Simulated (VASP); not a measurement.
A convergence study with VASP on SnO2 (rutile): one setting is varied, all else stays as given below, so the limit is that of these other settings. The cell's lengths are 1 % over those of the tabulated start and one atom is moved, so it is off equilibrium.

```
SnO2
1.0
    4.78740     0.00000     0.00000
    0.00000     4.78740     0.00000
    0.00000     0.00000     3.22190
Sn O
2 4
Direct
  0.00000   0.00000   0.00000
  0.50000   0.50000   0.50000
  0.30700   0.30700   0.00000
  0.80700   0.19300   0.50000
  0.19300   0.80700   0.50000
  0.70566   0.69300   0.00000
```

Calculation: PBE GGA, VASP's PBE PAW potentials (set 64) (plane waves; VASP). The tightest run used: 1000 eV cut-off, 5×5×8 Γ-centred mesh, Gaussian smearing of 0.050 eV, potentials Sn_d O.

The reference is ENCUT = 1000, which took about 5 core-minutes. Costs are core time on shared hosts, one run each; read them as rough ratios.

Problem. Of the settings ENCUT = 250; ENCUT = 300; ENCUT = 350; ENCUT = 400; ENCUT = 450; ENCUT = 500; ENCUT = 550; ENCUT = 600; ENCUT = 650; ENCUT = 700; ENCUT = 750; ENCUT = 800; ENCUT = 850; ENCUT = 1000, which is the lowest that keeps the difference from the reference in the stress, largest component (GPa) within 0.5 from there on, and what does it cost?

Solution. ENCUT = 500; its cost over the reference is about 1/3.
| setting | difference in the stress, largest component (GPa) | cost over the reference |
|---|---|---|
| ENCUT = 250 | 89.84 | about 1/6 |
| ENCUT = 300 | 42.27 | about 1/6 |
| ENCUT = 350 | 16.82 | about 1/4 |
| ENCUT = 400 | 5.62 | about 1/4 |
| ENCUT = 450 | 1.36 | about 1/3 |
| ENCUT = 500 | 0.21 | about 1/3 |
| ENCUT = 550 | 0.17 | about 1/2 |
| ENCUT = 600 | 0.31 | about 1/2 |
| ENCUT = 650 | 0.38 | within a factor of 2 |
| ENCUT = 700 | 0.35 | within a factor of 2 |
| ENCUT = 750 | 0.24 | within a factor of 2 |
| ENCUT = 800 | 0.13 | within a factor of 2 |
| ENCUT = 850 | 0.04 | within a factor of 2 |
| ENCUT = 1000 | 0.00 | reference |

Left out are rungs that failed or repeat a setting and relaxations that didn't move; long series are thinned to 24 rows.

The compound is SnO2 in the rutile structure. The cell was not relaxed at this level, it is distorted from the ideal structure.
